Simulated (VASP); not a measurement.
The cell holds one ZrN (rock salt) (110) slab, with vacuum along c, ions free to move until forces fall under 0.03 eV/Å, no reconstruction beyond this cell, dipole correction on.

Data:

```yaml
crystal:
  lattice:
    - [3.24963, 0.00000, 0.00000]
    - [0.00000, 4.59567, 0.00000]
    - [0.00000, 0.00000, 24.80022]
  atoms:
    - { symbol: Zr, position: [0.00000, 0.00000, 0.34191] }
    - { symbol: Zr, position: [0.50000, 0.50000, 0.39810] }
    - { symbol: Zr, position: [0.00000, 0.00000, 0.46608] }
    - { symbol: Zr, position: [0.50000, 0.50000, 0.53392] }
    - { symbol: Zr, position: [0.00000, 0.00000, 0.60190] }
    - { symbol: Zr, position: [0.50000, 0.50000, 0.65809] }
    - { symbol: N, position: [0.50000, 0.00000, 0.40060] }
    - { symbol: N, position: [0.00000, 0.50000, 0.33940] }
    - { symbol: N, position: [0.50000, 0.00000, 0.53224] }
    - { symbol: N, position: [0.00000, 0.50000, 0.46776] }
    - { symbol: N, position: [0.50000, 0.00000, 0.66060] }
    - { symbol: N, position: [0.00000, 0.50000, 0.59940] }
```

Level of theory: PBE GGA, VASP's PBE PAW potentials (set 64) (plane waves; VASP). Numerical set-up: 450 eV cut-off, 9×6×1 Γ-centred mesh, first-order Methfessel-Paxton smearing of 0.10 eV, potentials Zr_sv N.

Slab and bulk use different k-meshes, so the surface energy is good to a few per cent at best.

**Question.** Predict its surface energy, work function, band gap (on the k-mesh).

**Answer.** 
```
Item                                                        Result
------------------------  ----------------------------------------
surface energy                                           2.51 J/m²
work function                                              2.79 eV
band gap (on the k-mesh)  none (metal, semimetal or under 0.01 eV)
```

The cell is a thin slab with vacuum, built from ZrN (rock salt): (110) face.
